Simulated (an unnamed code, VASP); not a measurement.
# HfGe in two plane-wave programs, part 2 of 2

Wanted: the spread between two codes on one cell, functional and k mesh. The cell is invented: As first built, before any earlier steps moved the atoms (in the runner's words): it takes the Zr structure with all of its atoms replaced by other elements, volume scaled by an estimate. It may not be a known or stable phase. The cell is taken from a series of VASP runs on this material, whose earlier steps may have relaxed, scaled or displaced it; both programs get it as it stands.

VASP 6.6.1 and the unnamed code.

So far. Step 3 (VASP: band structure, PBE, spin-orbit coupling): The run ends at a pressure of -0.33 GPa.

## 5. The unnamed code: band structure, r2SCAN, spin-orbit coupling

Level of this step: the unnamed code beside VASP: Kohn-Sham DFT, plane waves, r2SCAN, spin-orbit coupling (unnamed code).

With cell and atoms fixed, the geometry can't cause a difference; cores, projectors, grids and the points listed under the comparison can.

The cell is taken from a series of VASP runs on this material, whose earlier steps may have relaxed, scaled or displaced it; both programs get it as it stands.

Input file input.yaml:

```yaml
crystal:
  lattice:
    - [1.9688546995, -2.4867352789, 0.0]
    - [1.9688546995, 2.4867352789, 0.0]
    - [0.0, 0.0, 3.8519081422]
  atoms:
    - { symbol: Hf, position: [0.5, 0.5, 0.5] }
    - { symbol: Ge, position: [0.0, 0.0, 0.0] }
hamiltonian:
  xc: r2scan
  pseudopotentials: { kind: paw_fr }
magnetization:
  noncollinear: true
  spin_orbit: true
kpoints:
  mp_grid: { grid: [5, 5, 4] }
  band_path:
    path:
      - [0.0, 0.0, 0.0]
      - [0.16269, 0.16269, 0.0]
      - [0.35249, 0.35249, 0.0]
      - [0.32537, 0.42537, 0.0]
      - [0.13557, 0.4689, 0.0]
      - [0.0, 0.5, 0.0]
      - [0.0, 0.5, 0.23333]
      - [0.0, 0.5, 0.46667]
      - [0.10846, 0.47512, 0.5]
      - [0.29826, 0.43159, 0.5]
      - [0.3796, 0.3796, 0.5]
      - [0.1898, 0.1898, 0.5]
      - [0.0, 0.0, 0.5]
      - [0.0, 0.0, 0.33333]
      - [0.0, 0.0, 0.1]
      - [-0.06667, 0.06667, 0.0]
      - [-0.3, 0.3, 0.0]
      - [-0.5, 0.5, 0.0]
      - [-0.46269, 0.53731, 0.0]
      - [-0.41915, 0.58085, 0.0]
      - [-0.40671, 0.59329, 0.1]
      - [-0.40671, 0.59329, 0.33333]
      - [-0.40671, 0.59329, 0.5]
      - [-0.45025, 0.54975, 0.5]
      - [-0.49378, 0.50622, 0.5]
      - [-0.5, 0.5, 0.36667]
      - [-0.5, 0.5, 0.13333]
      - [-0.03333, 0.03333, 0.5]
      - [-0.26667, 0.26667, 0.5]
      - [-0.5, 0.5, 0.5]
    npoints: 1
scf:
  occupations: { method: gaussian, width: 0.02 }
  n_extra_bands: 14
output:
  forces: true
  stress: true
  eigenvalues: true
  write_density: true
  write_potential: true
  elf: true
  volumetric_format: npy
```

On the command line:

```console
> dft run input.yaml --threads 2 --pin off --max-ram 4608MiB --backend cpu --events-out ev --progress --plain --runs-dir out
```

Numbers of over 12 decimals in the logs are rounded to 6 here.

Log:

```text
[...]
Crystal: 2 atoms, lattice volume = 37.718 Å³
Basis set: ecut = 500 eV, 937 PW (Γ), exchange–correlation on 96×96×120 points (64 copies of the dense FFT grid, shifted against one another)
Bands: 54, of which v1, the nominal top of the filled ones, is band 40 counted from 1 (39 counted from 0)
Symmetry: 8 space group operations + 8 with time reversal
[...]
k-point 1: bands = [... 36 lower, 16.6347, 16.6347, 17.9635, 17.9635, 18.4906, 18.4906, 20.4746, 20.4746, ... 10 higher]
  k-point 2: bands = [... 36 lower, 16.8215, 16.8215, 17.1374, 17.1374, 19.6186, 19.6186, 20.0699, 20.0699, ... 10 higher]
  k-point 26: bands = [... 36 lower, 14.0747, 14.0747, 14.2007, 14.2007, 18.7544, 18.7544, 21.0642, 21.0642, ... 10 higher]
[key lines of the parts left out:]
SCF converged after 10 iterations
Magnetization: |M| = 0.0000 μB,  M = (+0.0000, +0.0000, +0.0000) μB
Free energy (F): -20008.627418 eV
Fermi energy:    17.199154 eV
P = ⅓ Tr σ = -1.7904 GPa (-17.904 kbar)
```

Run time: 23 s. Hardware: 2 threads of AMD EPYC 7R43, shared host; peak memory 0.69 GiB.

## 6. VASP: band structure, r2SCAN, spin-orbit coupling

The same cell, functional, mesh and smearing now go to VASP, with its own data sets and cutoff.

Input file INCAR:

```
SYSTEM = HfGe
PREC = Accurate
ENCUT = 410
EDIFF = 1E-06
NELM = 100
ISMEAR = 0
SIGMA = 0.02
LREAL = .FALSE.
ALGO = Normal
METAGGA = R2SCAN
LASPH = .TRUE.
LNONCOLLINEAR = .TRUE.
MAGMOM = 0 0 0 0 0 0
NBANDS = 36
GGA_COMPAT = .FALSE.
LSORBIT = .TRUE.
LMAXMIX = 4
LORBIT = 11
LWAVE = .FALSE.
LCHARG = .FALSE.
KPAR = 4
```

Input file POSCAR:

```
HfGe
1.0
    1.9688546995     -2.4867352789      0.0000000000
    1.9688546995      2.4867352789      0.0000000000
    0.0000000000      0.0000000000      3.8519081422
Hf Ge
1 1
Direct
    0.5000000000      0.5000000000      0.5000000000
    0.0000000000      0.0000000000      0.0000000000
```

Input file KPOINTS:

```
Automatic mesh
0
Gamma
5 5 4
0 0 0
```

Input file KPOINTS_OPT:

```
Line mode
16
Line-mode
Reciprocal
  0.00000000   0.00000000   0.00000000 GAMMA
  0.40671416   0.40671416   0.00000000 X

  0.40671416   0.40671416   0.00000000 X
  0.00000000   0.50000000   0.00000000 S

  0.00000000   0.50000000   0.00000000 S
  0.00000000   0.50000000   0.50000000 R

  0.00000000   0.50000000   0.50000000 R
  0.40671416   0.40671416   0.50000000 A

  0.40671416   0.40671416   0.50000000 A
  0.00000000   0.00000000   0.50000000 Z

  0.00000000   0.00000000   0.50000000 Z
  0.00000000   0.00000000   0.00000000 GAMMA

  0.00000000   0.00000000   0.00000000 GAMMA
 -0.50000000   0.50000000   0.00000000 Y

 -0.50000000   0.50000000   0.00000000 Y
 -0.40671416   0.59328584   0.00000000 X1

 -0.40671416   0.59328584   0.00000000 X1
 -0.40671416   0.59328584   0.50000000 A1

 -0.40671416   0.59328584   0.50000000 A1
 -0.50000000   0.50000000   0.50000000 T

 -0.50000000   0.50000000   0.50000000 T
 -0.50000000   0.50000000   0.00000000 Y

  0.00000000   0.00000000   0.50000000 Z
 -0.50000000   0.50000000   0.50000000 T
```

Potentials, in the order of the species: Hf_pv and Ge_d (PBE family, release 64).

On the command line:

```console
> mpirun -np 4 vasp_ncl
```

Log:

```text
[banner, memory and clock lines left out]
running    4 mpi-ranks, on    1 nodes
[...]
|                                                                             |
|               ----> ADVICE to this user running VASP <----                  |
|                                                                             |
|     You enforced a specific xc type in the INCAR file but a different       |
|     [... a line on the potential file left out ...]
|     I HOPE YOU KNOW WHAT YOU ARE DOING!                                     |
|                                                                             |

 LDA part: xc-table for (None), standard interpolation
 POSCAR, INCAR and KPOINTS ok, starting setup
[...]
entering main loop
       N       E                     dE             d eps       ncg     rms          rms(c)
DAV:   1     0.139752160495E+03    0.13975E+03   -0.10299E+04  2492   0.272E+03
DAV:   2    -0.351787364838E+02   -0.17493E+03   -0.16462E+03  1964   0.655E+02
[...]
DAV:  14    -0.606178481147E+02    0.34693E-06   -0.26966E-06  2156   0.214E-02
   1 F= -.60617848E+02 E0= -.60617660E+02  d E =-.376957E-03  mag=     0.0000    -0.0000     0.0000
 Start KPOINTS_OPT (optional k-point list driver)
k-point batch [1-27\192]
       N       E                     dE             ncg
DAV:   1    -0.313721691868E+04   -0.17684E+05     2540
DAV:   2    -0.788506788831E+04   -0.47479E+04     1952
DAV:   3    -0.865535910135E+04   -0.77029E+03     2304
DAV:   4    -0.868945596611E+04   -0.34097E+02     2312
[...]
DAV:   8    -0.869036451858E+04   -0.33539E-04     2272
DAV:   9    -0.869036452024E+04   -0.16604E-05     1620
DAV:  10    -0.869036452042E+04   -0.18517E-06     1288
[...]
k-point batch [190-192\192]
       N       E                     dE             ncg
DAV:   1     0.174592929978E+05   -0.32163E+04      292
DAV:   2     0.169517102690E+05   -0.50758E+03      216
DAV:   3     0.168728368596E+05   -0.78873E+02      232
DAV:   4     0.168696060543E+05   -0.32308E+01      288
DAV:   5     0.168695237351E+05   -0.82319E-01      264
DAV:   6     0.168695205062E+05   -0.32289E-02      284
DAV:   7     0.168695204080E+05   -0.98193E-04      272
DAV:   8     0.168695204016E+05   -0.64176E-05      248
DAV:   9     0.168695204015E+05   -0.15187E-06      208
```

OUTCAR, selected parts (step 6):

```text
  Total       -0.7841974      0.2165871     -1.1433816      0.0000000      0.0000000      0.0000000
  in kB      -33.3109360      9.2001317    -48.5682702      0.0000000      0.0000000      0.0000000
  external PRESSURE =     -24.2263582 kB  Pullay stress =       0.0000000 kB

 POSITION                                       TOTAL-FORCE (eV/Angst)
 -----------------------------------------------------------------------------------
      1.96885      0.00000      1.92595        -0.000000     -0.000000      0.000000
      0.00000      0.00000      0.00000         0.000000      0.000000      0.000000
 -----------------------------------------------------------------------------------
    total drift:                                0.000000     -0.000000     -0.000000

  FREE ENERGIE OF THE ION-ELECTRON SYSTEM (eV)
  ---------------------------------------------------
  free  energy   TOTEN  =       -60.6178481147 eV

  energy  without entropy=      -60.6174711573  energy(sigma->0) =      -60.61765964

 magnetization (z)
# of ion       s       p       d       tot
------------------------------------------
    1       -0.000   0.000   0.000   0.000
    2        0.000   0.000   0.000   0.000
--------------------------------------------------
tot          0.000   0.000   0.000   0.000

[... 4 parts as in an earlier step ...]

[... 1 further part left out ...]
[key lines of the parts left out:]
E-fermi :   6.1299
```

At this level the cell is under a tension of 2.4 GPa, so at these settings it is away from equilibrium.

## 7. Differences

What differs besides the data sets and the points named for the pairs above, as far as they apply: VASP keeps PBE cores, the unnamed code makes them for the functional; the cutoff is 500 eV in the unnamed code and 410 eV in VASP. Total energies have different zeros and are not compared.

Compared:

| quantity | unnamed code | VASP | difference |
| --- | --- | --- | --- |
| pressure (GPa) | -1.79 | -2.42 | +0.63 |

Levels from 3 eV below to 2 eV above the Fermi level differ by 14 meV r.m.s. and 56 meV at most; each VASP level is matched to the nearest of the unnamed code, which flatters the figure a little.

## 8. Outcome

```json
{"r.m.s. difference of levels near the Fermi level (band structure, PBE, spin-orbit coupling)": "21 meV", "r.m.s. difference of levels near the Fermi level (band structure, r2SCAN, spin-orbit coupling)": "14 meV", "difference in pressure (band structure, r2SCAN, spin-orbit coupling)": "0.63 GPa"}
```

What this shows: The difference in pressure is 0.63 GPa (band structure, r2SCAN, spin-orbit coupling), within the 1 GPa picked in this series as the mark of a large difference. How closely two codes agree says nothing of how well the functional describes the real material.

[Lines on the potential files, build, host, timing and source positions are cut from VASP's logs without a mark.]

[Logs are printed without paths, hosts, clocks, repeated set-up lines and the standing remarks that a program may print on its own settings, such as how far it seeks lower states.]

[Hosts, paths, dates, database ids (printed as entryN), source tags and the programs' standing remarks are cut or masked in the printed files.]
